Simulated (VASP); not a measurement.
# EuMo (Pm-3m) in VASP: further runs, part 3 of 3

VASP 6.6.1. The steps go on from the part before.

## (4) Relaxation of cell and atoms, PBE, collinear spin, ferromagnetic start

The input, INCAR:

```
SYSTEM = EuMo
PREC     = Accurate       ! precision mode
ENCUT    = 600            ! plane-wave cutoff, eV
EDIFF    = 1E-6           ! SCF threshold, eV
ISMEAR   = 1              ! smearing method
SIGMA    = 0.1            ! smearing width, eV
LREAL    = .False.        ! projectors in reciprocal space
LASPH    = .True.         ! aspherical terms in the spheres
NELM     = 120            ! most SCF steps
ALGO     = Normal         ! electronic algorithm
ISIF     = 3              ! what is computed and relaxed
LWAVE    = .False.        ! write WAVECAR
LCHARG   = .False.        ! write CHGCAR
ISPIN    = 2              ! spin polarisation
MAGMOM   = 7 1            ! initial moments
LORBIT   = 11             ! projections on sites
LMAXMIX  = 6              ! l up to which the mixer works
GGA      = PE             ! functional
IBRION   = 2              ! ionic algorithm
NSW      = 40             ! ionic steps
EDIFFG   = -0.01          ! ionic threshold
```

The input, KPOINTS:

```
regular mesh
0
Gamma
  8 8 8
  0 0 0
```

The input, POSCAR:

```
EuMo
1.0
    3.5314500000      0.0000000000      0.0000000000
    0.0000000000      3.5314500000      0.0000000000
    0.0000000000      0.0000000000      3.5314500000
Eu Mo
1 1
Direct
    0.5000000000      0.5000000000      0.5000000000
    0.0000000000      0.0000000000      0.0000000000
```

Potentials or basis: VASP PAW PBE potentials, release 64 (Eu, Mo_sv).

Command:

```
> cat potpaw_PBE.64/Eu/POTCAR potpaw_PBE.64/Mo_sv/POTCAR > POTCAR
> mpirun -np 1 vasp_std > vasp.out
```

OUTCAR:

```text
SYSTEM = EuMo
   PREC = Accurate
   ENCUT = 600
   EDIFF = 1E-6
   ISMEAR = 1
   LREAL = .False.
   LASPH = .True.
   NELM = 120
   ISIF = 3
   ISPIN = 2
   LORBIT = 11
   GGA = PE
   IBRION = 2
   NSW = 40
   EDIFFG = -0.01

 ion  position               nearest neighbor table
   1  0.500  0.500  0.500-   2 3.06   2 3.06   2 3.06   2 3.06   2 3.06   2 3.06   2 3.06   2 3.06

   2  0.000  0.000  0.000-   1 3.06   1 3.06   1 3.06   1 3.06   1 3.06   1 3.06   1 3.06   1 3.06

  LATTYP: Found a simple cubic cell.
 ALAT       =     3.5314500000

  Lattice vectors:

 A1 = (   3.5314500000,   0.0000000000,   0.0000000000)
 A2 = (   0.0000000000,   3.5314500000,   0.0000000000)
[... 309 lines left out ...]
  energy without entropy =      -20.33349985  energy(sigma->0) =      -20.33266432

 E-fermi :   6.1183     XC(G=0): -11.6086

 val. band max:        6.1055555811   @ k =   0.2500   0.1250   0.1250
 cond. band min:       6.1191744952   @ k =   0.3750   0.3750   0.3750
 fundamental gap:      0.0136189141
 Fermi energy:         6.1182916390

 spin component 1

 k-point     1 :       0.0000    0.0000    0.0000
  band No.  band energies     occupation
      1     -53.6700      1.00000
      2     -34.7376      1.00000
      3     -27.7099      1.00000
      4     -27.7099      1.00000
      5     -27.7099      1.00000
      6     -13.1468      1.00000
[... 613 lines left out ...]
     22       8.7150      0.00000
     23       9.6239      0.00000

 [... further k-points ...]

 spin component 2

 k-point     1 :       0.0000    0.0000    0.0000
  band No.  band energies     occupation
      1     -54.5035      1.00000
      2     -31.8484      1.00000
      3     -28.6332      1.00000
      4     -28.6332      1.00000
      5     -28.6332      1.00000
      6     -11.0557      1.00000
[... 644 lines left out ...]
  FREE ENERGIE OF THE ION-ELECTRON SYSTEM (eV)
  ---------------------------------------------------
  free  energy   TOTEN  =       -20.3322465585 eV

  energy  without entropy=      -20.3334998502  energy(sigma->0) =      -20.33266432

 reached required accuracy - stopping structural energy minimisation

 total charge

# of ion       s       p       d       f       tot
--------------------------------------------------
    1        2.096   5.681   0.675   6.385  14.837
    2        2.337   6.037   3.990   0.000  12.363
--------------------------------------------------
tot          4.433  11.718   4.665   6.385  27.200

 magnetization (x)

# of ion       s       p       d       f       tot
--------------------------------------------------
    1        0.005  -0.113   0.093   6.292   6.277
    2       -0.016   0.001  -1.314   0.000  -1.329
--------------------------------------------------
tot         -0.011  -0.112  -1.221   6.292   4.948
```

CONTCAR:

```text
EuMo
   1.00000000000000
     3.5439017833864135   -0.0000000000000000    0.0000000000000000
    -0.0000000000000000    3.5439017833864135    0.0000000000000000
    -0.0000000000000000   -0.0000000000000000    3.5439017833864135
  Eu              Mo
     1     1
Direct
     0.5000000000000000    0.5000000000000000    0.5000000000000000
     0.0000000000000000    0.0000000000000000    0.0000000000000000

  0.00000000E+00  0.00000000E+00  0.00000000E+00
  0.00000000E+00  0.00000000E+00  0.00000000E+00
```

Run time: 11 min. Hardware: 1 thread of Intel Xeon Platinum 8375C at 2.90GHz (Ice Lake), shared host; peak memory 0.26 GiB.

What came out:

* Free energy: -20.3322 eV
* Relaxed volume: 22.25 Å³/atom
* Relaxed cell: a = 3.544 Å, b = 3.544 Å, c = 3.544 Å, α = 90.00°, β = 90.00°, γ = 90.00°
* Space group after relaxing (to 0.05 Å): Pm-3m (No. 221)
* Energy gained by relaxing: 0.3 meV/atom
* Ionic steps: 4
* Pressure after relaxing: -0.1 GPa
* Band gap on the k mesh: none (metal or under the smearing width)
* Net moment: 5.07 μB per cell
* Site moments: Eu +6.28; Mo -1.33 μB
* Valence electrons inside the program's atomic spheres: Eu 14.84; Mo 12.36

The path:
```csv
step,energy change (eV),largest force (eV/Å),pressure (GPa),volume (Å³)
1,0.0000,0.0000,0.40,44.04
2,-0.0006,0.0000,0.17,44.39
3,-0.0004,0.0000,-0.22,44.66
4,-0.0006,0.0000,-0.07,44.51
```

Final structure:
```cif
data_structure
_symmetry_space_group_name_H-M 'P 1'
_symmetry_Int_Tables_number 1
_cell_length_a 3.5439
_cell_length_b 3.5439
_cell_length_c 3.5439
_cell_angle_alpha 90.000
_cell_angle_beta 90.000
_cell_angle_gamma 90.000
_cell_volume 44.51
loop_
_atom_site_label
_atom_site_type_symbol
_atom_site_fract_x
_atom_site_fract_y
_atom_site_fract_z
_atom_site_occupancy
Eu1 Eu 0.50000 0.50000 0.50000 1
Mo1 Mo 0.00000 0.00000 0.00000 1
```

Caveat: spin-orbit coupling is left out, which moves the levels of the heavy elements; without U or exact exchange the f levels are misplaced, which can close gaps and shift moments and volumes. The state reached can hang on the start; a lower one may exist.

## (5) Relaxation of the atoms, PBEsol, collinear spin, ferromagnetic start

The input, INCAR:

```
SYSTEM = EuMo
PREC     = Accurate       ! precision mode
ENCUT    = 520            ! plane-wave cutoff, eV
EDIFF    = 1E-6           ! SCF threshold, eV
ISMEAR   = 1              ! smearing method
SIGMA    = 0.1            ! smearing width, eV
LREAL    = .False.        ! projectors in reciprocal space
LASPH    = .True.         ! aspherical terms in the spheres
NELM     = 120            ! most SCF steps
ALGO     = Normal         ! electronic algorithm
ISIF     = 2              ! what is computed and relaxed
LWAVE    = .False.        ! write WAVECAR
LCHARG   = .False.        ! write CHGCAR
ISPIN    = 2              ! spin polarisation
MAGMOM   = 7 1            ! initial moments
LORBIT   = 11             ! projections on sites
LMAXMIX  = 6              ! l up to which the mixer works
GGA      = PS             ! functional
IBRION   = 2              ! ionic algorithm
NSW      = 40             ! ionic steps
EDIFFG   = -0.005         ! ionic threshold
```

The input, KPOINTS:

```
Automatic mesh
0
Gamma
  8 8 8
  0 0 0
```

POSCAR is that of step 4.

Command:

```
> cat potpaw_PBE.64/Eu/POTCAR potpaw_PBE.64/Mo_sv/POTCAR > POTCAR
> mpirun -np 1 vasp_std > vasp.out
```

Wall time 3.4 min (1 thread of Intel Xeon Platinum 8375C at 2.90GHz (Ice Lake), shared host); peak memory 0.23 GiB.

Results (log left out):

```
Free energy                                           : -21.4765 eV
Pressure after relaxing                               : -5.8 GPa
Band gap on the k mesh                                : none (metal or under the smearing width)
Net moment                                            : 5.91 μB per cell
Site moments                                          : Eu +6.31; Mo -0.64 μB
Valence electrons inside the program's atomic spheres : Eu 14.81; Mo 12.35
```

Final structure:
```xyz
2
Lattice="3.5314 0.0000 0.0000 0.0000 3.5314 0.0000 0.0000 0.0000 3.5314" Properties=species:S:1:pos:R:3 pbc="T T T"
Eu    1.7657    1.7657    1.7657
Mo    0.0000    0.0000    0.0000
```

Levels at points of the mesh, in eV from the Fermi level:
Spin up:
| k point | band 16 | band 17 | band 18 | band 19 | band 20 | band 21 | band 22 | band 23 |
| --- | --- | --- | --- | --- | --- | --- | --- | --- |
| (0.00, 0.00, 0.00) | -0.50 | -0.50 | -0.49 | 0.57 | 0.57 | 0.57 | 3.92 | 3.92 |
| (0.50, 0.00, 0.00) | -0.41 | -0.41 | 0.16 | 0.86 | 0.94 | 0.94 | 1.60 | 3.03 |
| (0.50, 0.50, 0.00) | -0.51 | -0.51 | -0.40 | -0.39 | 2.12 | 2.49 | 3.06 | 3.06 |
| (0.50, 0.50, 0.50) | -0.26 | -0.26 | -0.26 | -0.25 | -0.25 | -0.25 | 2.20 | 2.20 |
Spin down:
```
           k point  band 8  band 9  band 10  band 11  band 12  band 13  band 14  band 15  band 16  band 17
(0.00, 0.00, 0.00)  -17.09   -4.69    -2.73    -2.73     0.25     0.25     0.25     3.87     3.87     3.87
(0.50, 0.00, 0.00)  -17.06   -1.64    -1.38    -1.22     0.04     0.04     0.54     1.61     2.36     3.67
(0.50, 0.50, 0.00)  -16.96   -3.03    -2.45    -1.08    -1.08     1.71     2.31     2.86     2.86     3.89
(0.50, 0.50, 0.50)  -17.72   -0.43    -0.43    -0.43     0.11     0.11     0.11     1.78     1.78     3.21
```

Caveat: the relaxation stopped at its first step, so nothing moved; the PAW data sets were made with another functional, which shifts forces and pressure a little; spin-orbit coupling is left out, which moves the levels of the heavy elements; without U or exact exchange the f levels are misplaced, which can close gaps and shift moments and volumes. The state reached can hang on the start; a lower one may exist.

## (6) Single point, r2SCAN, collinear spin, ferromagnetic start

The input, INCAR:

```
PREC = Accurate
ENCUT = 520
EDIFF = 1E-6
ISMEAR = -1
SIGMA = 0.05
LREAL = F
LASPH = T
NELM = 150
ALGO = Normal
ISIF = 2
LWAVE = F
LCHARG = F
ISPIN = 2
MAGMOM = 8.5 2.5
LORBIT = 11
LMAXMIX = 6
METAGGA = R2SCAN
LMIXTAU = T
NBANDS = 26
```

The input, KPOINTS:

```
regular mesh
0
Gamma
  6 6 6
```

POSCAR is that of step 5.

Potentials or basis: VASP PAW PBE potentials, release 64 (Eu, Mo_sv).

Command:

```
> cat potpaw_PBE.64/Eu/POTCAR potpaw_PBE.64/Mo_sv/POTCAR > POTCAR
> mpirun -np 1 vasp_std > vasp.out
```

Wall time 8.9 min (1 thread of Intel Xeon Platinum 8259CL at 2.50GHz (Skylake/Cascade Lake), shared host); peak memory 0.23 GiB.

The run converged. Its results:

| Quantity | Value |
| --- | --- |
| Free energy | -63.5102 eV |
| Pressure | 5.1 GPa |
| Band gap on the k mesh | none (metal or under the smearing width) |
| Net moment | 8.94 μB per cell |
| Site moments | Eu +6.47; Mo +1.70 μB |
| Valence electrons inside the program's atomic spheres | Eu 14.93; Mo 12.33 |

Levels at points of the mesh, in eV from the Fermi level:
Spin up:
| k point | band 16 | band 17 | band 18 | band 19 | band 20 | band 21 | band 22 | band 23 | band 24 | band 25 |
| --- | --- | --- | --- | --- | --- | --- | --- | --- | --- | --- |
| (0.00, 0.00, 0.00) | -0.62 | -0.62 | -0.52 | -0.52 | -0.52 | -0.41 | 3.75 | 3.75 | 7.27 | 7.27 |
| (0.50, 0.00, 0.00) | -0.45 | -0.45 | -0.06 | 0.04 | 0.04 | 0.47 | 0.70 | 2.27 | 2.71 | 2.71 |
| (0.50, 0.50, 0.00) | -0.54 | -0.48 | -0.45 | -0.39 | 1.37 | 1.81 | 2.59 | 2.59 | 4.18 | 6.98 |
| (0.50, 0.50, 0.50) | -0.54 | -0.54 | -0.54 | -0.48 | -0.48 | -0.48 | 1.46 | 1.46 | 6.00 | 8.18 |
Spin down:
```tsv
k point	band 7	band 8	band 9	band 10	band 11	band 12	band 13	band 14	band 15	band 16
(0.00, 0.00, 0.00)	-17.73	-17.73	-4.61	-2.89	-2.89	1.49	1.49	1.49	4.71	4.71
(0.50, 0.00, 0.00)	-17.70	-17.70	-1.72	-1.33	-1.09	1.23	1.23	1.76	1.88	3.07
(0.50, 0.50, 0.00)	-18.40	-17.60	-3.10	-1.72	-0.12	-0.12	2.12	2.91	3.21	3.21
(0.50, 0.50, 0.50)	-18.39	-18.39	0.12	0.12	0.12	0.62	0.62	0.62	2.19	2.19
```

Caveat: the PAW data sets were made with another functional, which shifts forces and pressure a little; spin-orbit coupling is left out, which moves the levels of the heavy elements; without U or exact exchange the f levels are misplaced, which can close gaps and shift moments and volumes. The state reached can hang on the start; a lower one may exist.

## (7) For comparison

An earlier run on the cell as given: functional PBE; potentials or basis VASP PAW PBE potentials, release 64 (Eu, Mo_sv); cutoff 520 eV; k mesh 8 × 8 × 8; occupations fermi-dirac, width 0.05 eV; collinear spin, ferromagnetic start; starting moments [7.0, 1.0] μB.

* Pressure: 0.1 GPa
* Band gap on the k mesh: none (metal or under the smearing width)
* Net moment: 5.40 μB per cell
* Site moments: Eu +6.29; Mo -1.06 μB
* Valence electrons inside the program's atomic spheres: Eu 14.85; Mo 12.37

## (8) The runs side by side

| task | level | cell | k mesh | cutoff (eV) | smearing | other keys | gap on the mesh (eV) | pressure (GPa) | moment (μB) | relaxed volume (Å³/atom) |
| --- | --- | --- | --- | --- | --- | --- | --- | --- | --- | --- |
| relaxation of cell and atoms | rev-vdW-DF2 | relaxed | 6 × 6 × 6 | 600 | fermi-dirac 0.05 eV | - | none | 0.0 | 5.86 | 20.98 |
| relaxation of cell and atoms | LDA | relaxed | 6 × 6 × 6 | 600 | fermi-dirac 0.05 eV | IMIX = 1; AMIX = 0.1; NBANDS = 40 | none | -0.1 | 6.14 | 19.54 |
| relaxation of cell and atoms | PBE | relaxed | 8 × 8 × 8 | 600 | methfessel-paxton 0.1 eV | - | none | -0.1 | 5.07 | 22.25 |
| relaxation of the atoms | PBEsol | atoms relaxed | 8 × 8 × 8 | 520 | methfessel-paxton 0.1 eV | - | none | -5.8 | 5.91 | - |
| single point | r2SCAN | as given | 6 × 6 × 6 | 520 | fermi-dirac 0.05 eV | - | none | 5.1 | 8.94 | - |
| single point | PBE | as given | 8 × 8 × 8 | 520 | fermi-dirac 0.05 eV | - | none | 0.1 | 5.40 | - |

Alike in all rows: potentials or basis VASP PAW PBE potentials, release 64 (Eu, Mo_sv); spin collinear, ferromagnetic start.

Caveats: spin-orbit coupling is left out, which moves the levels of the heavy elements; without U or exact exchange the f levels are misplaced, which can close gaps and shift moments and volumes; the PAW data sets were made with another functional, which shifts forces and pressure a little (some runs); the relaxation stopped at its first step, so nothing moved (some runs).

Absolute energies hang on the potentials; compare differences alone.
